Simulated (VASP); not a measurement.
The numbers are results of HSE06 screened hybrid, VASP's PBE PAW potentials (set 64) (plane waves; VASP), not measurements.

The input files of a VASP run:

**POSCAR**
```
LiZn35O36
1.0
  4.9323206973  -8.5430314063   0.0000000000
  4.9323206973   8.5430314063   0.0000000000
  0.0000000000   0.0000000000  10.5847754337
Zn O Li
35 36 1
Cartesian
  1.6483167831  -0.9468009525   2.6598203564
  1.6494044397   0.9521231859   0.0075706336
  1.6495519916  -0.9463544416   7.9362856221
  1.6805778464   0.9630134434   5.2885331809
  3.3035931023   1.8896518704   2.7015065733
  3.2880291456   3.7911782948   0.0075255372
  3.3211170212   1.8800584818   7.9128677009
  3.2928743127   3.7599292195   5.2889708550
  4.9324689653   4.7404998081   2.6601679742
  4.9323485876   6.6441185720   0.0088189078
  4.9329492239   4.7392009708   7.9368305803
  4.9312573674   6.6435417628   5.3035033304
  3.2838763629  -3.7951946327   2.6665315105
  3.2943366940  -1.8952694911   0.0084670995
  3.2864481888  -3.7953109726   7.9386828896
  3.3165395731  -1.8723251299   5.2902237675
  4.9310017622  -0.9292688239   2.7033785269
  4.9336666699   0.9492562428  10.5760902201
  4.9324997179  -0.9097143991   7.9114102376
  6.5588773634   1.8877338326   2.7053591786
  6.5766841854   3.7902182691   0.0102167798
  6.5438399714   1.8784836791   7.9122369922
  6.5677147104   3.7562152844   5.2910296235
  4.9316460135  -6.6492447369   2.6667184800
  4.9325117113  -4.7459785575   0.0108008096
  4.9337504153  -6.6470210960   7.9384730654
  4.9316192172  -4.7461417388   5.2900836811
  6.5804919705  -3.7937144773   2.6663862535
  6.5705244340  -1.8954416802   0.0091246628
  6.5791694782  -3.7950936643   7.9368513572
  6.5411855325  -1.8660371436   5.2889370197
  8.2160296878  -0.9470780842   2.6600261467
  8.2153516343   0.9524789827   0.0099779820
  8.2151086065  -0.9468286721   7.9371927702
  8.1797407124   0.9607408723   5.2916892974
  1.6385360109  -0.9514884763   4.6625555189
  1.6452363387   0.9503532851   2.0109402443
  1.6438110687  -0.9499944590   9.9487688261
  1.6417658952   0.9498752931   7.3071253044
  3.2886825484   1.8985346385   4.6651198861
  3.2877252806   3.7955675668   2.0107237010
  3.2845081690   1.9004813468   9.9406210375
  3.2864850431   3.7995372051   7.3072056926
  4.9319441856   4.7495255045   4.6626686468
  4.9320192215   6.6443264744   2.0156115449
  4.9332028202   4.7458991380   9.9490856940
  4.9323208778   6.6442030934   7.3128207995
  3.2812344230  -3.7936762806   4.6680843292
  3.2902749668  -1.8975340445   2.0118573188
  3.2879414243  -3.7973746084   9.9510501786
  3.2878406614  -1.9011422673   7.3078820830
  4.9278102809  -0.9399063682   4.6675032959
  4.9314038376   0.9497646403   1.9890143202
  4.9325532414  -0.9538995401   9.9391139856
  4.9320355071   0.9504033515   7.2977973144
  6.5699886523   1.8950330627   4.6688031296
  6.5764216365   3.7930238151   2.0136670656
  6.5816267298   1.9008861831   9.9399885389
  6.5794208747   3.7986229410   7.3086984042
  4.9294306168  -6.6516616057   4.6682248876
  4.9324388604  -4.7459360004   2.0184561779
  4.9320233469  -6.6446159430   9.9508618500
  4.9325344167  -4.7459717487   7.3045275221
  6.5795565110  -3.7893058605   4.6679787990
  6.5728007770  -1.8958937312   2.0125074696
  6.5760964047  -3.7966667423   9.9495832388
  6.5770696926  -1.9002999415   7.3066710206
  8.2232137535  -0.9521430638   4.6626721260
  8.2175005058   0.9504278666   2.0132705493
  8.2206933110  -0.9494896666   9.9497164429
  8.2245445597   0.9494758406   7.3092958004
  4.9277444837   0.9493772514   5.2952582952
```

### INCAR
```
! general
SYSTEM   = LiZn35O36
PREC     = Normal
ENCUT    = 400
LREAL    = Auto
LASPH    = T
ISYM     = 0
NELECT   = 639.0

! electronic loop
EDIFF    = 1E-5
NELM     = 50
NELMIN   = 4
ALGO     = Normal
LMAXMIX  = 4

! smearing
ISMEAR   = 0
SIGMA    = 0.05

! functional
GGA      = PE
LHFCALC  = T
AEXX     = 0.25
HFSCREEN = 0.2
PRECFOCK = Fast

! spin
ISPIN    = 2
MAGMOM   = 72*0.0139
NUPDOWN  = 1

! ions
ISIF     = 0

! output
LWAVE    = F
LCHARG   = F
LORBIT   = 10
```

**KPOINTS**
```
kpoints
0
G
  1 1 1
```

POTCAR, in this order: Zn O Li (PBE.64 set). Program: vasp_gam. Read from the step before: WAVECAR.

The run wrote:

**OSZICAR**
```
       N       E                     dE             d eps       ncg     rms          rms(c)
DAV:   1    -0.406854867779E+03   -0.40685E+03   -0.23425E+01  1890   0.429E+01    0.102E+01
DAV:   2    -0.406690587851E+03    0.16428E+00   -0.11223E+01  1872   0.141E+01    0.342E+00
DAV:   3    -0.406719363876E+03   -0.28776E-01   -0.92214E-01  2010   0.412E+00    0.191E+00
DAV:   4    -0.406722248255E+03   -0.28844E-02   -0.13660E-01  1740   0.954E-01    0.110E+00
DAV:   5    -0.406717490077E+03    0.47582E-02   -0.60126E-03  1965   0.371E-01    0.648E-01
DAV:   6    -0.406715570504E+03    0.19196E-02   -0.12507E-03  2073   0.161E-01    0.385E-01
DAV:   7    -0.406715038772E+03    0.53173E-03   -0.90607E-04  1776   0.768E-02    0.231E-01
DAV:   8    -0.406714861335E+03    0.17744E-03   -0.12635E-04  1497   0.380E-02    0.134E-01
DAV:   9    -0.406714797833E+03    0.63501E-04   -0.64639E-05  1731   0.245E-02    0.794E-02
DAV:  10    -0.406714773253E+03    0.24580E-04   -0.10595E-05  1056   0.264E-02    0.472E-02
DAV:  11    -0.406714763812E+03    0.94412E-05   -0.18794E-05   921   0.122E-02
   1 F= -.40671476E+03 E0= -.40671476E+03  d E =-.631595E-13  mag=     1.0000
```

OUTCAR:
```
------------------------ aborting loop because EDIFF is reached ----------------------------------------
  volume of cell :      892.02
      direct lattice vectors                 reciprocal lattice vectors
     4.932320697 -8.543031406  0.000000000     0.101372159 -0.058527234  0.000000000
     4.932320697  8.543031406  0.000000000     0.101372159  0.058527234  0.000000000
     0.000000000  0.000000000 10.584775434     0.000000000  0.000000000  0.094475316
  FREE ENERGIE OF THE ION-ELECTRON SYSTEM (eV)
  ---------------------------------------------------
  free  energy   TOTEN  =      -406.7147638123 eV

  energy  without entropy=     -406.7147638123  energy(sigma->0) =     -406.71476381

  exchange ACFDT corr.  =         0.00000000  see jH, gK, PRB 81, 115126

 total charge

# of ion       s       p       d       tot
------------------------------------------
    1        0.420   0.451   9.924  10.794
    2        0.419   0.451   9.924  10.794
    3        0.420   0.453   9.925  10.797
    4        0.421   0.455   9.925  10.800
    5        0.421   0.451   9.923  10.795
    6        0.419   0.451   9.924  10.794
    7        0.420   0.455   9.926  10.801
    8        0.420   0.454   9.925  10.800
    9        0.420   0.451   9.924  10.794
   10        0.419   0.450   9.924  10.793
   11        0.420   0.453   9.925  10.798
   12        0.419   0.453   9.926  10.798
   13        0.419   0.449   9.923  10.791
   14        0.419   0.451   9.924  10.794
   15        0.419   0.453   9.926  10.798
   16        0.421   0.455   9.925  10.800
   17        0.421   0.451   9.923  10.795
   18        0.418   0.451   9.925  10.794
   19        0.420   0.455   9.926  10.801
   20        0.421   0.451   9.923  10.795
   21        0.419   0.451   9.924  10.794
   22        0.420   0.455   9.926  10.801
   23        0.421   0.455   9.925  10.800
   24        0.419   0.449   9.923  10.791
   25        0.419   0.450   9.924  10.793
   26        0.419   0.453   9.926  10.798
   27        0.418   0.449   9.923  10.791
   28        0.419   0.449   9.923  10.791
   29        0.419   0.451   9.924  10.794
   30        0.419   0.453   9.925  10.797
   31        0.421   0.455   9.925  10.801
   32        0.420   0.451   9.924  10.794
   33        0.419   0.451   9.924  10.794
   34        0.420   0.453   9.925  10.798
   35        0.421   0.455   9.925  10.800
   36        1.577   3.497   0.000   5.073
   37        1.578   3.494   0.000   5.071
   38        1.578   3.495   0.000   5.073
   39        1.577   3.497   0.000   5.074
   40        1.576   3.501   0.000   5.077
   41        1.578   3.494   0.000   5.071
   42        1.577   3.495   0.000   5.073
   43        1.577   3.498   0.000   5.074
   44        1.577   3.497   0.000   5.074
   45        1.578   3.494   0.000   5.072
   46        1.578   3.495   0.000   5.073
   47        1.577   3.497   0.000   5.075
   48        1.578   3.493   0.000   5.070
   49        1.578   3.494   0.000   5.071
   50        1.578   3.495   0.000   5.073
   51        1.577   3.498   0.000   5.075
   52        1.577   3.501   0.000   5.078
   53        1.577   3.496   0.000   5.073
   54        1.577   3.495   0.000   5.073
   55        1.576   3.505   0.000   5.080
   56        1.576   3.501   0.000   5.078
   57        1.578   3.494   0.000   5.071
   58        1.577   3.496   0.000   5.073
   59        1.577   3.498   0.000   5.075
   60        1.578   3.493   0.000   5.070
   61        1.578   3.494   0.000   5.072
   62        1.578   3.495   0.000   5.073
   63        1.577   3.497   0.000   5.074
   64        1.578   3.493   0.000   5.070
   65        1.578   3.494   0.000   5.071
   66        1.578   3.495   0.000   5.073
   67        1.577   3.498   0.000   5.074
   68        1.577   3.497   0.000   5.074
   69        1.578   3.494   0.000   5.071
   70        1.578   3.495   0.000   5.073
   71        1.577   3.498   0.000   5.075
   72        0.104   0.203   0.000   0.306
--------------------------------------------------
tot         71.572 141.883 347.355 560.809

 magnetization (x)

# of ion       s       p       d       tot
------------------------------------------
    1        0.010   0.000  -0.001   0.010
    2        0.010   0.000  -0.001   0.010
    3        0.010   0.000  -0.001   0.010
    4        0.008   0.000  -0.000   0.008
    5        0.009   0.000  -0.000   0.009
    6        0.010   0.000  -0.001   0.010
    7        0.008   0.000  -0.000   0.008
    8        0.008   0.000  -0.000   0.008
    9        0.010   0.000  -0.001   0.010
   10        0.010   0.000  -0.001   0.010
   11        0.010   0.000  -0.001   0.010
   12        0.009   0.000  -0.001   0.009
   13        0.010   0.000  -0.001   0.010
...
```
(Selected blocks of OUTCAR.)

The cell is charged, with a uniform compensating background. The supercell is sampled at Γ alone, which is coarse: total energies, pressure and levels can be off, energies of defects by several tenths of an eV.

The cell is a supercell with a defect, built from ZnO (wurtzite): Li_Zn, charge -2. The acceptor is already full at charge -1: the second added electron sits in the conduction band, spread over the whole cell (about 0.01 μB on each Zn), so this is not a localized charge state of the defect. The cell's shape comes from a PBE relaxation.
